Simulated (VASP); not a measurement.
Computed with vdW-DF-cx, VASP's PBE PAW potentials (set 64) (plane waves; VASP).

The input files of a VASP run:

### INCAR
```
# general
SYSTEM   = Tb
PREC     = Accurate
ENCUT    = 520   # plane-wave cut-off (eV)
LREAL    = F
LASPH    = T   # aspherical one-centre terms
ICHARG   = 11   # fixed density

# electronic loop
EDIFF    = 1E-7
NELM     = 100   # most electronic steps
ALGO     = Normal
LMAXMIX  = 6

# smearing
ISMEAR   = 0
SIGMA    = 0.05   # width (eV)

# functional
GGA      = CX
LUSE_VDW = T
AGGAC    = 0.0

# output
LWAVE    = F
LCHARG   = F
LORBIT   = 11
```

File KPOINTS:
```
k-points along high-symmetry lines
10
Line-mode
Reciprocal
  0.000000   0.000000   0.000000 ! GAMMA
  0.000000   0.500000   0.000000 ! M

  0.000000   0.500000   0.000000 ! M
 -0.333333   0.666667   0.000000 ! K

 -0.333333   0.666667   0.000000 ! K
  0.000000   0.000000   0.000000 ! GAMMA

  0.000000   0.000000   0.000000 ! GAMMA
  0.000000   0.000000   0.500000 ! A

  0.000000   0.000000   0.500000 ! A
  0.000000   0.500000   0.500000 ! L

  0.000000   0.500000   0.500000 ! L
 -0.333333   0.666667   0.500000 ! H

 -0.333333   0.666667   0.500000 ! H
  0.000000   0.000000   0.500000 ! A

  0.000000   0.500000   0.500000 ! L
  0.000000   0.500000   0.000000 ! M

 -0.333333   0.666667   0.500000 ! H
 -0.333333   0.666667   0.000000 ! K
```

File POSCAR:
```
Tb
1.0
  1.7811010351  -3.0849570470   0.0000000000
  1.7811010351   3.0849570470   0.0000000000
  0.0000000000   0.0000000000   5.5658409203
Tb
2
direct
  0.3333330000   0.6666670000   0.2500000000
  0.6666670000   0.3333330000   0.7500000000
```

POTCAR, in this order: Tb_3 (PBE.64 set). Program: vasp_std. Read from the step before: CHGCAR.

Output

File OUTCAR:
```
 ion  position               nearest neighbor table
   1  0.333  0.667  0.250-   2 3.46   2 3.46   2 3.46   2 3.46   2 3.46   2 3.46
   2  0.667  0.333  0.750-   1 3.46   1 3.46   1 3.46   1 3.46   1 3.46   1 3.46
  LATTYP: Found a hexagonal cell.
 ALAT       =     3.5622016898
 C/A-ratio  =     1.5624721464
 Subroutine PRICEL returns:
 Original cell was already a primitive cell.
 Subroutine GETGRP returns: Found 24 space group operations
The static configuration has the point symmetry D_3d.
 The point group associated with its full space group is D_6h.
The dynamic configuration has the point symmetry D_3d.
 Subroutine INISYM returns: Found 24 space group operations
   k-points           NKPTS =     90   k-points in BZ     NKDIM =     90   number of bands    NBANDS=     13
   number of dos      NEDOS =    301   number of ions     NIONS =      2
   total plane-waves  NPLWV =  32928
   dimension x,y,z NGX =    28 NGY =   28 NGZ =   42
   dimension x,y,z NGXF=    56 NGYF=   56 NGZF=   84
   ions per type =               2
   PREC   = accura    normal or accurate (medium, high low for compatibility)
   ISTART =      0    job   : 0-new  1-cont  2-samecut
   ICHARG =     11    charge: 1-file 2-atom 10-const
   ISPIN  =      1    spin polarized calculation?
   LNONCOLLINEAR =      F non collinear calculations
   LSORBIT =      F    spin-orbit coupling
   INIWAV =      1    electr: 0-lowe 1-rand  2-diag
   ENCUT  =  520.0 eV  38.22 Ry    6.18 a.u.   6.62  6.62 10.35*2*pi/ulx,y,z
   NELM   =    100;   NELMIN=  2; NELMDL= -5     # of ELM steps
   EDIFF  = 0.1E-06   stopping-criterion for ELM
   LREAL  =      F    real-space projection
   NLSPLINE    = F    spline interpolate recip. space projectors
   LMAXMIX     =    6 max onsite mixed and CHGCAR
   VOSKOWN=      0    Vosko Wilk Nusair interpolation
   EDIFFG = 0.1E-05   stopping-criterion for IOM
   NSW    =      0    number of steps for IOM
   NBLOCK =      1;   KBLOCK =      1    inner block; outer block
   IBRION =     -1    ionic relax: 0-MD 1-quasi-New 2-CG
   NFREE  =      0    steps in history (QN), initial steepest desc. (CG)
   ISIF   =      2    stress and relaxation
   ISYM   =      2    0-nonsym 1-usesym 2-fastsym
...
```

OSZICAR:
```
       N       E                     dE             d eps       ncg     rms          rms(c)
DAV:   1     0.482701119160E+02    0.48270E+02   -0.89843E+03  2340   0.124E+03
DAV:   2    -0.259300001703E+01   -0.50863E+02   -0.49572E+02  2500   0.261E+02
DAV:   3    -0.473507795613E+01   -0.21421E+01   -0.19574E+01  3181   0.316E+01
DAV:   4    -0.477933450740E+01   -0.44257E-01   -0.41767E-01  2778   0.454E+00
DAV:   5    -0.478046607868E+01   -0.11316E-02   -0.11303E-02  3208   0.558E-01
DAV:   6    -0.478049206063E+01   -0.25982E-04   -0.25980E-04  2990   0.733E-02
DAV:   7    -0.478049285799E+01   -0.79736E-06   -0.79727E-06  3150   0.104E-02
DAV:   8    -0.478049288954E+01   -0.31554E-07   -0.31790E-07  2425   0.192E-03
   1 F= -.47804929E+01 E0= -.47784785E+01  d E =-.402874E-02
```

File OUTCAR:
```
 val. band max:        3.4232468323   @ k =  -0.1481   0.5741   0.0000

 cond. band min:       3.4361066803   @ k =   0.0000   0.5000   0.4444



 k-point     1 :       0.0000    0.0000    0.0000
  band No.  band energies     occupation
      1     -19.5502      2.00000
      2     -18.8251      2.00000
      3     -18.8251      2.00000
      4     -18.6867      2.00000
      5     -18.6867      2.00000
      6     -18.6282      2.00000
      7      -1.6465      2.00000
      8       1.1480      2.00000
      9       5.0190      0.00000
     10       5.1344      0.00000
     11       5.1344      0.00000
     12       5.5483      0.00000
     13       5.8898      0.00000

 k-point     2 :       0.0000    0.0556    0.0000
  band No.  band energies     occupation
      1     -19.5418      2.00000
      2     -18.8426      2.00000
      3     -18.8311      2.00000
      4     -18.7054      2.00000
      5     -18.6888      2.00000
      6     -18.6322      2.00000
      7      -1.5671      2.00000
      8       1.2243      2.00000
      9       4.8962      0.00000
     10       4.9096      0.00000
     11       5.2092      0.00000
     12       5.7173      0.00000
     13       5.8027      0.00000

 k-point     3 :       0.0000    0.1111    0.0000
  band No.  band energies     occupation
      1     -19.5173      2.00000
      2     -18.8929      2.00000
      3     -18.8481      2.00000
      4     -18.7585      2.00000
      5     -18.6951      2.00000
      6     -18.6444      2.00000
      7      -1.3350      2.00000
      8       1.4415      2.00000
      9       4.5172      0.00000
     10       4.5620      0.00000
     11       5.4319      0.00000
     12       5.5529      0.00000
     13       6.0130      0.00000

 k-point     4 :       0.0000    0.1667    0.0000
  band No.  band energies     occupation
      1     -19.4779      2.00000
      2     -18.9701      2.00000
      3     -18.8734      2.00000
      4     -18.8375      2.00000
...
```

The 4f electrons are frozen in the core of the lanthanide potential, so the 4f levels and their magnetism are missing. Tb is a metal: the "val. band max" and "cond. band min" above are only the highest filled and lowest empty levels on the path, not the edges of a gap. The density is held fixed in this step, so its total energy and stress have no physical meaning.

The crystal is elemental Tb in the hcp structure. It was relaxed first.
